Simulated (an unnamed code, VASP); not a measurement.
# SiTe2: VASP beside the unnamed code

One calculation is typed for both programs; each brings its own data sets. How far apart do they land? The cell is generated by rule, not measured, and may not be a known phase. The cell is taken from a series of runs on this material, whose earlier steps may have relaxed, scaled, displaced or heated it; both programs get it as it stands.

Program: the unnamed code. Level of theory: plane waves, with VASP 6.6.1 beside it; r2SCAN. Results are calculated unless marked as measured.

The structure was built from a prototype and need not be the compound's stable phase.

In doubt: the program warns that the response may not be converged on this k-mesh, which bears on the force constants and all frequencies.

## (1) The starting structure

The structure is orthorhombic, space group Pmn2_1 (No. 31). The conventional cell has a = 3.778 Å, b = 7.705 Å, c = 6.586 Å, α = 90.00°, β = 90.00°, γ = 90.00°. Nearest to Si lie 5 Te at 2.57 to 2.77 Å. Nearest to Te lie 2 Si at 2.59 Å. Nearest to Te lie 3 Si at 2.57 to 2.77 Å. Farther neighbours and most contacts between anions are not listed.

## (2) the unnamed code: zone-centre phonons, r2SCAN

The unnamed code runs on its default PAW (the set named soft_2) files.

Second derivatives magnify differences that forces hide, and they need a tight electronic threshold.

input.yaml reads:

```yaml
crystal:
  lattice:
    - [3.777882163, 0.0, 0.0]
    - [0.0, 7.7054241236, 0.0]
    - [0.0, 0.0, 6.5857346869]
  atoms:
    - { symbol: Si, position: [0.5, 0.162709711, 0.4348394856] }
    - { symbol: Si, position: [0.0, 0.837290289, 0.9348394856] }
    - { symbol: Te, position: [0.5, 0.643777506, 0.788822632] }
    - { symbol: Te, position: [0.5, 0.8742805779, 0.2397821511] }
    - { symbol: Te, position: [0.0, 0.356222494, 0.288822632] }
    - { symbol: Te, position: [0.0, 0.1257194221, 0.7397821511] }
kpoints:
  mp_grid: { grid: [8, 4, 6] }
hamiltonian:
  xc: r2scan
scf:
  occupations: { method: fixed }
output:
  eigenvalues: true
phonons:
  method: dfpt
  dielectric: true
  rigid_motions: translations
```

Run with:

```bash
$ dft run input.yaml --threads 8 --pin off --max-ram 14336MiB --backend cpu --events-out ev --progress --plain --runs-dir out
```

Numbers of over 12 decimals in the logs are rounded to 6 here.

Output:

```text
Engine: dft, aarch64-unknown-linux-gnu
Pseudopotentials: kind: paw
Pseudopotential: Si, paw, valence charge 4, recommended cutoff 500 eV (meta_gga), Si.paw
Pseudopotential: Te, paw, valence charge 16, recommended cutoff 500 eV (meta_gga), Te.paw
Functional definition: r2SCAN
  parameter k0 = 0.174
  parameter k1 = 0.065
  parameter a1 = 4.9479
  exchange = r2scan_x(k0 = k0, k1 = k1, a1 = a1)
  correlation = r2scan_c
Crystal: 6 atoms, lattice volume = 191.712 Å³
Basis set: ecut = 500 eV, 4845 PW (Γ), exchange–correlation on 150×300×250 points (125 copies of the dense FFT grid, shifted against one another)
Bands: 44, of which v1, the nominal top of the filled ones, is band 36 counted from 1 (35 counted from 0)
Symmetry: 4 space group operations
k-points: 100 of 192 (irreducible under 1 space group operation, time reversal used)
Non-local potential: Si, projectors of the file, l = 0: 2, l = 1: 2, l = 2: 2
Non-local potential: Te, projectors of the file, l = 0: 2, l = 1: 2, l = 2: 2, l = 3: 2
PAW form: soft (Blöchl's): semilocal exchange-correlation on the pseudo side does not see the compensation charge
PAW frozen core: Si, regenerated for the run's functional (the file was generated under x = pbe(κ = 0.804, μ = 0.219515), c = pbe(β = 0.066725))
PAW frozen core: Te, regenerated for the run's functional (the file was generated under x = pbe(κ = 0.804, μ = 0.219515), c = pbe(β = 0.066725))
PAW one-centre angular grid: Si, 302 points (default); XC on 160 Gauss nodes
PAW one-centre angular grid: Te, 590 points (default); XC on 160 Gauss nodes
Initial density: superposition of atomic densities (neutral atoms: chi_scale 0, normalization atom), corrected by the library's trained network
Initial wavefunctions: pseudopotential atomic-orbital guess
Functional: x = r2scan, c = r2scan; τ floored in thin density (d = 2e-4 eV/Å³)
SCF iter   1: F=—  HF=-29256.744759 eV  |F-HF|=—  |Δ(HF+E_count)|=         —  Δρ=5.19e-3  dr2=1.06e-1  dr2_τ=1.24e-2  ethr=1.77e-3  ⟨swp⟩=5.0  Hψ=15208  notcnv=0  defer=596
preconditioner: auto → Resta (q_TF=auto, 2.317 Å⁻¹)  ε∞=4.0  [insulator: Δε(μ)=0.360 eV  Ē_g=8.713 eV  n_scr=38 (ndim 8)  ℏωp=15.2 eV  f_vac=0.032  ε∞_Penn≈4.0]
SCF iter   2: F=—  HF=-29256.772741 eV  |F-HF|=—  |Δ(HF+E_count)|=   2.80e-2  Δρ=2.69e-3  dr2=1.57e-2  dr2_τ=1.79e-4  ethr=1.47e-4  ⟨swp⟩=2.4  Hψ=6333  notcnv=0  defer=600
SCF iter   3: F=—  HF=-29256.772621 eV  |F-HF|=—  |Δ(HF+E_count)|=   1.20e-4  Δρ=8.90e-4  dr2=1.33e-3  dr2_τ=2.46e-5  ethr=2.19e-5  ⟨swp⟩=2.7  Hψ=5614  notcnv=0  defer=600
SCF iter   4: F=—  HF=-29256.772904 eV  |F-HF|=—  |Δ(HF+E_count)|=   2.82e-4  Δρ=2.12e-4  dr2=9.40e-5  dr2_τ=1.04e-6  ethr=1.85e-6  ⟨swp⟩=2.0  Hψ=5904  notcnv=0  defer=600
SCF iter   5: F=—  HF=-29256.772943 eV  |F-HF|=—  |Δ(HF+E_count)|=   3.89e-5  Δρ=4.56e-5  dr2=5.56e-6  dr2_τ=8.03e-8  ethr=1.31e-7  ⟨swp⟩=2.0  Hψ=5704  notcnv=0  defer=599
SCF iter   6: F=—  HF=-29256.772927 eV  |F-HF|=—  |Δ(HF+E_count)|=   1.60e-5  Δρ=1.69e-5  dr2=7.64e-7  dr2_τ=7.55e-9  ethr=7.72e-9  ⟨swp⟩=2.0  Hψ=7712  notcnv=0  defer=355
SCF iter   7: F=—  HF=-29256.772927 eV  |F-HF|=—  |Δ(HF+E_count)|=   4.06e-7  Δρ=3.70e-6  dr2=3.70e-8  dr2_τ=6.84e-10  ethr=1.06e-9  ⟨swp⟩=2.0  Hψ=5704  notcnv=0  defer=355
SCF iter   8: F=—  HF=-29256.772927 eV  |F-HF|=—  |Δ(HF+E_count)|=   2.62e-8  Δρ=1.08e-6  dr2=2.54e-9  dr2_τ=6.56e-11  ethr=5.14e-11  ⟨swp⟩=2.0  Hψ=5704  notcnv=0  defer=355
SCF iter   9: F=—  HF=-29256.772927 eV  |F-HF|=—  |Δ(HF+E_count)|=   1.44e-9  Δρ=3.85e-7  dr2=3.91e-10  dr2_τ=1.60e-11  ethr=3.53e-12  ⟨swp⟩=2.0  Hψ=7704  notcnv=0  defer=355
SCF iter  10: F=-29256.772927 eV  HF=-29256.772927 eV  |F-HF|=0.00e0  |Δ(HF+E_count)|=    0.00e0  Δρ=8.95e-8  dr2=1.96e-11  dr2_τ=6.87e-13  ethr=1.00e-12  ⟨swp⟩=16.0  Hψ=30570  notcnv=0
SCF 1 converged in 10 iterations: F = -29256.772927 eV  dr2 = 1.96e-11
  greatest PAW one-centre occupation: 0.997 electrons in one spin orbital (limit 2), on the Te atom at site 3 (counted from 0), in its partial waves of l = 2
DFPT response loops at Γ: preconditioner auto → Resta (q_TF=auto, 2.317 Å⁻¹)  ε∞=13.2 (no band partly filled); β = 1.00, the filter's whole step (`scf.mixing.beta` (0.50) is not read by the response loops at its default; to damp them type it under 1.00, their step now; it binds the ground state too); Broyden in place of MSR1
── the response to a field inside a basis, on 16×8×10 k-points: an SCF that follows is theirs, and a resumed run solves both again ──
Bands: 37, of which v1, the nominal top of the filled ones, is band 36 counted from 1 (35 counted from 0)
k-points: 160
Initial density: handed on by an earlier stage of this run
Initial wavefunctions: pseudopotential atomic-orbital guess (no wavefunctions were taken with the density)
Eigensolver: Dense (160 Hₖ)
SCF iter   1: F=—  HF=-29256.648455 eV  |F-HF|=—  |Δ(HF+E_count)|=         —  Δρ=2.90e-4  dr2=1.03e-4  dr2_τ=1.08e-5  ethr=1.00e-1
preconditioner: auto → Resta (q_TF=auto, 2.317 Å⁻¹)  ε∞=6.6  [insulator: Δε(μ)=0.373 eV  Ē_g=6.397 eV  n_scr=38 (ndim 8)  ℏωp=15.2 eV  f_vac=0.033  ε∞_Penn≈6.6]
SCF iter   2: F=—  HF=-29256.648495 eV  |F-HF|=—  |Δ(HF+E_count)|=   4.00e-5  Δρ=1.62e-4  dr2=3.36e-5  dr2_τ=6.08e-7  ethr=1.43e-7
SCF iter   3: F=—  HF=-29256.648517 eV  |F-HF|=—  |Δ(HF+E_count)|=   2.26e-5  Δρ=3.12e-5  dr2=2.34e-6  dr2_τ=1.62e-8  ethr=4.67e-8
SCF iter   4: F=—  HF=-29256.648518 eV  |F-HF|=—  |Δ(HF+E_count)|=   8.04e-7  Δρ=6.63e-6  dr2=1.64e-7  dr2_τ=1.98e-9  ethr=3.25e-9
SCF iter   5: F=-29256.648518 eV  HF=-29256.648518 eV  |F-HF|=7.09e-10  |Δ(HF+E_count)|=   1.48e-8  Δρ=2.18e-6  dr2=1.90e-8  dr2_τ=1.97e-10  ethr=2.28e-10
SCF 1 converged in 5 iterations: F = -29256.648518 eV  dr2 = 1.90e-8
  greatest PAW one-centre occupation: 0.997 electrons in one spin orbital (limit 2), on the Te atom at site 5 (counted from 0), in its partial waves of l = 2
DFPT response loops at Γ: preconditioner auto → Resta (q_TF=auto, 2.317 Å⁻¹)  ε∞=12.7 (no band partly filled); β = 1.00, the filter's whole step (`scf.mixing.beta` (0.50) is not read by the response loops at its default; to damp them type it under 1.00, their step now; it binds the ground state too); Broyden in place of MSR1
WARN: field response: inside a basis, on 16×8×10 points, no mesh in reach settles it: take ε∞, Z* and everything formed from them with what they may err, as stated (eps_inf_uncertainty, zstar_uncertainty_e), and compare with field_mesh: kpoints on a denser kpoints.mp_grid
WARN: field response: ε∞ stands inside a basis, on 16×8×10 points; the force constants stand on the 8×4×6 k-mesh, whose period is 9.02 times the interband length at k = (0.0000, 0.0000, 0.0000), direct gap 0.596 eV, under 14: take them and everything formed from them as unconverged, and compare with a denser kpoints.mp_grid
SCF converged after 10 iterations
Free energy (F): -29256.772927 eV
Harris-Foulkes:  -29256.772927 eV  (|F-HF|=0.00e0)
Internal energy: -29256.772927 eV  (E = F + TS)
E sigma→0 (E₀):  -29256.772927 eV
Fermi energy:    6.726417 eV
--- Per-component energies (eV) ---
  E_band       = -1190.825674
  E_kinetic    = 800.690341
  E_local      = -5921.191761  (includes V_loc(G=0)·N_el)
  E_nonlocal   = -1193.927541
  E_hartree    = 3603.586377
  E_xc         = -561.968494
  E_vxc        = -544.310330  (∫ρ·V_xc dr)
  E_paw        = -19784.325038  (= ΣΔE_a)
  E_vpaw       = -1570.758795  (= ΣTr[D̂ρ^β])
  E_aug_tail   = -0.000139  (compensation charges beyond the density's cutoff)
  E_vtau       = 31.499679  (kinetic-family band-sum trace: ∫τ·v_τ [+ j·A + Jᵃ·Aᵃ] dr)
  E_ewald      = -6200.623228
  E_core_change = 0.986556  (= ΣΔE_core)
  E_smearing   = -0.000000  (= −TS)
  E_closure    = -0.000000  (closes the sum)
  Σ components = -29256.772927   (vs F -29256.772927, Δ=0.00e0)
--- Band table (eV; the first three rows and the last of 100) ---
  k-point 0: bands = [... 32 lower, 5.8730, 6.3193, 6.6589, 6.6953, 7.2916, 7.7395, 9.1912, 9.5854, ... 4 higher]
  k-point 1: bands = [... 32 lower, 5.8079, 5.8349, 6.6330, 6.6797, 7.5831, 7.6964, 9.2038, 9.6125, ... 4 higher]
  k-point 2: bands = [... 32 lower, 5.7726, 5.8567, 6.5978, 6.6408, 7.5167, 7.5841, 9.3053, 9.7272, ... 4 higher]
  k-point 99: bands = [... 32 lower, 5.3300, 5.3300, 6.0470, 6.0470, 7.3189, 7.3189, 9.0743, 9.0743, ... 4 higher]
--- Phonons (Γ-DFPT): 9 representative perturbations + reference, on 100 of 192 k-points (Σ response iterations 73) ---
  k mesh reduced under 1 symmetry operation, with k and −k counted as one. Each operation leaves every solved perturbation unchanged. A smaller set is not considered because the functional reads the kinetic-energy density
  ASR residual: 9.964e-5 → 0.000e0 eV/Å²; symmetrization residual: 4.114e-5 eV/Å²
  ASR residual per site (eV/Å²): 7.10e-5 7.10e-5 9.96e-5 6.66e-5 9.96e-5 6.66e-5
  Γ frequencies (cm⁻¹): -45.49 0.00 0.00 0.00 40.81 44.60 59.53 74.65 95.72 104.27 119.42 153.78 240.15 255.16 267.65 310.69 342.89 360.32
  ε∞ (high-frequency dielectric tensor):
       15.815808     0.000000     0.000000
        0.000000     9.183911     0.000000
        0.000000     0.000000    15.731729
  softest optical mode at Γ: -45.49 cm⁻¹; the repairs (sum rule, projections) moved no ω² at Γ by more than (2.81 cm⁻¹)²
  Born effective charges Z* (e; rows j = field, columns β = displacement):
    site 0:
         4.92983    0.00000   -0.00000
         0.00000    1.06821   -0.65051
         0.00000    0.96176    2.87326
    site 1:
         4.92983    0.00000    0.00000
         0.00000    1.06821    0.65051
        -0.00000   -0.96176    2.87326
    site 2:
        -1.82039   -0.00000   -0.00000
        -0.00000   -0.90736   -0.26708
        -0.00000    0.04858   -1.45917
    site 3:
        -3.10944   -0.00000    0.00000
        -0.00000   -0.16085    0.28030
        -0.00000    0.37327   -1.41409
    site 4:
        -1.82039    0.00000    0.00000
         0.00000   -0.90736    0.26708
        -0.00000   -0.04858   -1.45917
    site 5:
        -3.10944   -0.00000   -0.00000
        -0.00000   -0.16085   -0.28030
         0.00000   -0.37327   -1.41409
  Z* charge neutrality: 2.347e-2 e pre-enforcement
  solved inside a basis spanned on kpoints, on 16×8×10 k-points transformed towards the longest dipole, which do not settle them: ε∞ is read to err by 2.1e-1, Z* by 1.9e-1 e (field_mesh: kpoints solves on kpoints); Z* is corrected for what the basis lacks
  optical modes at Γ without the LO–TO term, one row a degenerate level:
      ω (cm⁻¹)  modes    IR ((D/Å)²/amu)
        -45.49      1             0.0000
         40.81      1             0.0133
         44.60      1             1.9653
[...]
optical modes at Γ + LO–TO along q̂ = [1.0000, 0.0000, 0.0000]:
      ω (cm⁻¹)  modes    IR ((D/Å)²/amu)
[...]
optical modes at Γ + LO–TO along q̂ = [0.0000, 1.0000, 0.0000]:
      ω (cm⁻¹)  modes    IR ((D/Å)²/amu)
[...]
optical modes at Γ + LO–TO along q̂ = [0.0000, 0.0000, 1.0000]:
      ω (cm⁻¹)  modes    IR ((D/Å)²/amu)
[...]
119.83      1             0.1524
        153.78      1             0.0392
        240.15      1             0.0000
        267.65      1            42.6576
        275.32      1            15.3473
        310.69      1             1.1986
        342.89      1             1.5924
        360.40      1             0.0916
```

Wall time 26 min (8 threads of Arm Neoverse N1, shared host); peak memory 7.1 GiB.

(Continued in part 2 of 2.)

[Lines on the potential files, build, host, timing and source positions are cut from VASP's logs without a mark.]

[Logs are printed without paths, hosts, clocks, repeated set-up lines and the standing remarks that a program may print on its own settings, such as how far it seeks lower states.]

[Hosts, paths, dates, database ids (printed as entryN), source tags and the programs' standing remarks are cut or masked in the printed files.]

[VASP runs that did not converge can be left out without a line of their own.]
